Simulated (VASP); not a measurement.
A run of VASP 6.6.1 is set up as follows.

Contents of INCAR:

```
PREC = Accurate
ENCUT = 520
EDIFF = 1E-7
ISMEAR = 1
SIGMA = 0.1
LREAL = False
LASPH = True
NELM = 100
ALGO = Fast
ISIF = 2
LWAVE = False
LCHARG = False
LDIPOL = True
IDIPOL = 3
DIPOL = 0.5 0.5 0.520
GGA = PS
IBRION = 2
NSW = 80
EDIFFG = -0.08
```

The input KPOINTS:

```
Automatic mesh
0
Gamma
  8 8 1
```

File POSCAR:

```
Mg3MoS2
1.0
    3.1405518228      0.0000000000      0.0000000000
   -1.5702759114      2.7197976307      0.0000000000
    0.0000000000      0.0000000000     25.4727677506
Mg S Mo
3 2 1
Selective dynamics
Direct
    0.6666670000      0.3333330000      0.2748032750  F F F
    0.3333330000      0.6666670000      0.3759459502  T T T
    0.6666670000      0.3333330000      0.4770886254  T T T
    0.6666670000      0.3333330000      0.6027129796  T T T
    0.6666670000      0.3333330000      0.7251967250  T T T
    0.0000000000      1.0000000000      0.6639548523  T T T
```

Potentials or basis: VASP PAW PBE potentials, release 64 (Mg, S, Mo_sv).

The run is started by

```sh
$ cat potpaw_PBE.64/Mg/POTCAR potpaw_PBE.64/S/POTCAR potpaw_PBE.64/Mo_sv/POTCAR > POTCAR
$ mpirun -np 1 vasp_std > vasp.out
```

**Question.** What does it give for the band gap on the k mesh?

**Answer.** None (metal or under the smearing width).

**Question.** Estimate the energy gained by relaxing.

**Answer.** 13.6 meV/atom.

Final structure:
```cif
data_structure
_symmetry_space_group_name_H-M 'P 1'
_symmetry_Int_Tables_number 1
_cell_length_a 3.1406
_cell_length_b 3.1406
_cell_length_c 25.4728
_cell_angle_alpha 90.000
_cell_angle_beta 90.000
_cell_angle_gamma 120.000
_cell_volume 217.58
loop_
_atom_site_label
_atom_site_type_symbol
_atom_site_fract_x
_atom_site_fract_y
_atom_site_fract_z
_atom_site_occupancy
Mg1 Mg 0.66667 0.33333 0.27480 1
Mg2 Mg 0.33333 0.66667 0.37536 1
Mg3 Mg 0.66667 0.33333 0.47548 1
S1 S 0.66667 0.33333 0.57953 1
S2 S 0.66667 0.33333 0.70298 1
Mo1 Mo 0.00000 0.00000 0.64177 1
```

Time and hardware: the PBEsol relaxation behind this (6 atoms in its input) took 27 min on one MPI rank of AMD EPYC 9R45 (Zen 5). The host was shared with other jobs, which can slow a run.
